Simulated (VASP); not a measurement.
A convergence study with VASP on TiSe₂ (1T layered): one setting is varied, all else stays as given below, so the limit is that of these other settings.

```
TiSe2
1.0
    1.77000    -3.06573     0.00000
    1.77000     3.06573     0.00000
    0.00000     0.00000     6.01000
Ti Se
1 2
Direct
  0.00000   0.00000   0.00000
  0.33333   0.66667   0.25500
  0.66667   0.33333   0.74500
```

Calculation: PBE GGA, VASP's PBE PAW potentials (set 64) (plane waves; VASP). The tightest run used: 550 eV cut-off, 15×15×8 Monkhorst-Pack mesh, first-order Methfessel-Paxton smearing of 0.10 eV, potentials Ti_sv Se.

```
setting     E (eV/atom)  pressure (GPa)  irreducible k-points
----------  -----------  --------------  --------------------
1×1×1 mesh      -1.6618           40.76                     1
2×2×1 mesh      -6.2016            0.11                     2
3×3×2 mesh      -5.9575            1.43                     4
4×4×2 mesh      -6.0742            1.33                    10
5×5×3 mesh      -6.0471            1.21                    12
```

**Question.** These are the cheaper rows. Estimate the results at 15×15×8 mesh, and how far the last row shown lies from them.

**Answer.** 
```json
[
 {"quantity": "E (eV/atom)", "tightest run": "-6.0580", "last row shown is off by": "0.0109"},
 {"quantity": "pressure (GPa)", "tightest run": "1.42", "last row shown is off by": "-0.21"}
]
```

The compound is TiSe2 in the 1T layered structure. The cell was not relaxed at this level.
